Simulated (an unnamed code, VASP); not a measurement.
# Cross-check of SnF2 (1T-SnF2, 2 layers, AA' stacking) between VASP and the unnamed code, part 2 of 2

One calculation is typed for both programs; each brings its own data sets. How far apart do they land? The structure shown is the end of the unnamed-code relaxation below.

VASP 6.6.1 and the unnamed code.

So far: Starting point; the unnamed code: relaxation, PBE with D3(BJ).

## (3) VASP: single point, PBE with D3(BJ)

Level of this step: PBE with D3(BJ); plane waves and PAW (F, Sn_d) (VASP).

The same cell, functional, mesh and smearing now go to VASP, with its own data sets.

Lines of VASP's logs that name or quote its potential files are left out.

INCAR reads:

```
SYSTEM = SnF2
PREC = Accurate
ENCUT = 600
EDIFF = 1E-06
NELM = 120
ISMEAR = -1
SIGMA = 0.05
LREAL = .FALSE.
ALGO = Normal
GGA = PE
IVDW = 12
NBANDS = 34
LORBIT = 11
LWAVE = .FALSE.
LCHARG = .FALSE.
ISIF = 2
LDIPOL = .TRUE.
IDIPOL = 3
DIPOL = 0.5 0.5 0.5
LVHAR = .TRUE.
LASPH = .TRUE.
GGA_COMPAT = .FALSE.
EFERMI = MIDGAP
NELMDL = -8
KPAR = 2
```

POSCAR reads:

```
SnF2
1.0
    3.9499604692      0.0000000000      0.0000000000
   -1.9749802346      3.4207661103      0.0000000000
    0.0000000000      0.0000000000     24.8499274576
F Sn
4 2
Direct
    0.6666666667      0.3333333333      0.3915018559
    0.3333333333      0.6666666667      0.4656421903
    0.6666666667      0.3333333333      0.5332766491
    0.0000000000      0.0000000000      0.6078738307
    0.0000000000      0.0000000000      0.4286177604
    0.3333333333      0.6666666667      0.5730877136
```

KPOINTS reads:

```
Automatic mesh
0
Gamma
12 12 1
0 0 0
```

Potentials, in the order of the species: F and Sn_d (PBE family, release 64).

Started as:

```bash
$ mpirun -np 2 vasp_std
```

Numbers of over 12 decimals in the logs are rounded to 6 here.

The program printed:

```text
[banner, memory and clock lines left out]
running    2 mpi-ranks, on    1 nodes
 distrk:  each k-point on    1 cores,    2 groups
 distr:  one band on    1 cores,    1 groups

 POSCAR found type information on POSCAR F Sn
 POSCAR found :  2 types and       6 ions
 LDA part: xc-table for (Slater+PW92), standard interpolation
 POSCAR, INCAR and KPOINTS ok, starting setup
 FFT: planning ... GRIDC
 FFT: planning ... GRID_SOFT
 FFT: planning ... GRID
 WAVECAR not read
 entering main loop
       N       E                     dE             d eps       ncg     rms          rms(c)
DAV:   1     0.651050940305E+03    0.65105E+03   -0.27868E+04  1404   0.170E+03
DAV:   2     0.822969164458E+02   -0.56875E+03   -0.55219E+03  1648   0.410E+02
DAV:   3    -0.271275978632E+02   -0.10942E+03   -0.10864E+03  1514   0.197E+02
DAV:   4    -0.314918596004E+02   -0.43643E+01   -0.43501E+01  1568   0.479E+01
DAV:   5    -0.316156103830E+02   -0.12375E+00   -0.12359E+00  1684   0.803E+00
DAV:   6    -0.316200492266E+02   -0.44388E-02   -0.44369E-02  1662   0.148E+00
DAV:   7    -0.316202575266E+02   -0.20830E-03   -0.20829E-03  1806   0.280E-01
DAV:   8    -0.316202641282E+02   -0.66017E-05   -0.66016E-05  1676   0.391E-02    0.113E+01
DAV:   9    -0.277236215719E+02    0.38966E+01   -0.16022E+01  1652   0.284E+01    0.421E+00
DAV:  10    -0.276902369181E+02    0.33385E-01   -0.10462E+00  1332   0.579E+00    0.240E+00
DAV:  11    -0.276399904907E+02    0.50246E-01   -0.14435E-01  1660   0.344E+00    0.670E-01
DAV:  12    -0.276370986584E+02    0.28918E-02   -0.28720E-02  1776   0.169E+00    0.167E-01
DAV:  13    -0.276385839502E+02   -0.14853E-02   -0.62407E-03  1660   0.567E-01    0.849E-02
DAV:  14    -0.276386710669E+02   -0.87117E-04   -0.86427E-04  1684   0.230E-01    0.293E-02
[...]
DAV:  18    -0.276389508785E+02   -0.19087E-03   -0.18787E-05  1572   0.253E-02    0.727E-03
DAV:  19    -0.276391064372E+02   -0.15556E-03   -0.13906E-05  1340   0.241E-02    0.296E-03
DAV:  20    -0.276391604231E+02   -0.53986E-04   -0.17833E-06  1090   0.982E-03    0.138E-03
DAV:  21    -0.276391958764E+02   -0.35453E-04   -0.69753E-07  1018   0.543E-03    0.107E-03
DAV:  22    -0.276392157639E+02   -0.19888E-04   -0.38234E-07  1018   0.409E-03    0.581E-04
DAV:  23    -0.276392268552E+02   -0.11091E-04   -0.36945E-07  1022   0.246E-03    0.378E-04
DAV:  24    -0.276392299879E+02   -0.31327E-05   -0.10882E-07   988   0.192E-03    0.188E-04
DAV:  25    -0.276392307059E+02   -0.71797E-06   -0.31696E-08  1048   0.108E-03
   1 F= -.28261042E+02 E0= -.28261042E+02  d E =-.343659E-09
```

From OUTCAR (step 3):

```text
ion  position               nearest neighbor table
   1  0.667  0.333  0.392-   5 2.46   5 2.46   5 2.46
   2  0.333  0.667  0.466-   5 2.46   5 2.46   5 2.46   6 2.67
   3  0.667  0.333  0.533-   6 2.49   6 2.49   6 2.49
   4  0.000  0.000  0.608-   6 2.44   6 2.44   6 2.44
   5  0.000  0.000  0.429-   2 2.46   2 2.46   2 2.46   1 2.46   1 2.46   1 2.46
   6  0.333  0.667  0.573-   4 2.44   4 2.44   4 2.44   3 2.49   3 2.49   3 2.49   2 2.67

  LATTYP: Found a hexagonal cell.
 ALAT       =     3.9499604692
 C/A-ratio  =     6.2911838362

 Subroutine GETGRP returns: Found  6 space group operations
 (whereof  6 operations were pure point group operations)

The static configuration has the point symmetry C_3v.

 Found     19 irreducible k-points:

   k-points           NKPTS =     19   k-points in BZ     NKDIM =     19   number of bands    NBANDS=     34

   dimension x,y,z NGX =    32 NGY =   32 NGZ =  200
   dimension x,y,z NGXF=    64 NGYF=   64 NGZF=  400

   ENCUT  =  600.0 eV  44.10 Ry    6.64 a.u.   7.89  7.89 49.63*2*pi/ulx,y,z

   NELECT =      56.0000    total number of electrons

 k-points in reciprocal lattice and weights: Automatic mesh
   0.00000000  0.00000000  0.00000000       0.007
   0.08333333  0.00000000  0.00000000       0.042
   0.16666667  0.00000000  0.00000000       0.042
   0.25000000  0.00000000  0.00000000       0.042
   0.33333333  0.00000000  0.00000000       0.042
   0.41666667  0.00000000  0.00000000       0.042
   0.50000000  0.00000000  0.00000000       0.021
   0.08333333  0.08333333  0.00000000       0.042
   0.16666667  0.08333333  0.00000000       0.083
[...]
0.33333333  0.25000000  0.00000000       0.083
   0.33333333  0.33333333  0.00000000       0.014

 dipolmoment           0.000000      0.000000      0.040937 electrons x Angstroem

 average (electrostatic) potential at core
       1 -81.8049       2 -82.1343       3 -81.3264       4 -81.2612       5-109.6966
       6-108.9830

 E-fermi :  -2.0117

 k-point     1 :       0.0000    0.0000    0.0000
  band No.  band energies     occupation
    ...
     24      -6.4377      2.00000
     25      -6.4377      2.00000
     26      -6.0744      2.00000
     27      -5.7315      2.00000
     28      -4.6419      2.00000
     29      -1.0405      0.00000
     30       0.3376      0.00000
     31       2.3559      0.00000
     32       2.6724      0.00000
     33       2.6724      0.00000
    ...

 k-point     2 :       0.0833    0.0000    0.0000
  band No.  band energies     occupation
    ...
     24      -6.3326      2.00000
     25      -6.3132      2.00000
     26      -5.9750      2.00000
     27      -5.6186      2.00000
     28      -4.5671      2.00000
     29      -0.9683      0.00000
     30       0.3838      0.00000
     31       2.3700      0.00000
     32       2.5521      0.00000
     33       2.7196      0.00000
    ...

 k-point     3 :       0.1667    0.0000    0.0000
  band No.  band energies     occupation
    ...
     24      -6.2184      2.00000
     25      -6.1975      2.00000
     26      -5.8518      2.00000
     27      -5.2541      2.00000
     28      -4.3427      2.00000
     29      -0.7719      0.00000
     30       0.5050      0.00000
     31       2.0358      0.00000
     32       2.4990      0.00000
     33       2.8107      0.00000
    ...

 Edisp (eV)   -0.62181

  Total      -0.00281    -0.00281    -0.18253     0.00000     0.00000     0.00000
  in kB      -0.01343    -0.01343    -0.87099     0.00000     0.00000     0.00000
  external pressure =       -0.30 kB  Pullay stress =        0.00 kB

  energy-cutoff  :      600.00
  volume of cell :      335.77
      direct lattice vectors                 reciprocal lattice vectors
     3.949960469  0.000000000  0.000000000     0.253167091  0.146166088  0.000000000
    -1.974980235  3.420766110  0.000000000     0.000000000  0.292332176  0.000000000
     0.000000000  0.000000000 24.849927458     0.000000000  0.000000000  0.040241566

 POSITION                                       TOTAL-FORCE (eV/Angst)
 -----------------------------------------------------------------------------------
      1.97498      1.14026      9.72879        -0.000000      0.000000     -0.006302
     -0.00000      2.28051     11.57117        -0.000000      0.000000      0.004550
      1.97498      1.14026     13.25189         0.000000     -0.000000     -0.010030
      0.00000      0.00000     15.10562         0.000000     -0.000000      0.008213
      0.00000      0.00000     10.65112         0.000000     -0.000000      0.000074
     -0.00000      2.28051     14.24119         0.000000      0.000000      0.003494
 -----------------------------------------------------------------------------------
    total drift:                                0.000001     -0.000000      0.000390

  FREE ENERGIE OF THE ION-ELECTRON SYSTEM (eV)
  ---------------------------------------------------
  free  energy   TOTEN  =       -28.2610416613 eV

  energy  without entropy=      -28.2610416610  energy(sigma->0) =      -28.26104166

 vacuum level on the upper side and lower side of the slab         3.031         2.483

 total charge
# of ion       s       p       d       tot
------------------------------------------
    1        1.739   4.310   0.000   6.050
    2        1.742   4.319   0.000   6.061
    3        1.739   4.316   0.000   6.055
    4        1.741   4.313   0.000   6.055
    5        1.499   0.350  10.007  11.856
    6        1.499   0.366  10.009  11.874
--------------------------------------------------
tot          9.959  17.975  20.016  47.950

[... 3 further parts left out ...]
```

## (4) Side by side

Known differences besides the potentials themselves: the cutoff is 420 eV in the unnamed code and 600 eV in VASP; the unnamed code's pressure holds a Pulay correction, VASP's none. Total energies have different zeros and are not compared.

Both answers:

| quantity | unnamed code | VASP | difference |
| --- | --- | --- | --- |
| pressure (GPa) | 0.03 | -0.03 | +0.06 |
| gap on the k mesh (eV) | 1.977 | 1.976 | +0.001 |

The largest component of a force difference here is 9 meV/Å. A gap on the mesh is an upper bound, since the band edges may lie between its points. Where the cell holds vacuum, a pressure given here is an average over it and none of the material.

## (5) Outcome

```yaml
difference_in_gap_on_the_k_mesh_single_point_pbe_with_d3_bj: 8.5e-4 eV
```

What this shows: The difference in gap on the k mesh is 8.5e-4 eV (single point, PBE with D3(BJ)), within the 0.08 eV picked in this series as the mark of a large difference. Such differences can come from data sets, numerical settings and the points named under the comparisons, not from the functional's error against experiment.

[Lines on the potential files, build, host, timing and source positions are cut from VASP's logs without a mark.]

[Logs are printed without paths, hosts, clocks, repeated set-up lines and the standing remarks that a program may print on its own settings, such as how far it seeks lower states.]

[Hosts, paths, dates, database ids (printed as entryN), source tags and the programs' standing remarks are cut or masked in the printed files.]

[VASP runs that did not converge can be left out without a line of their own.]
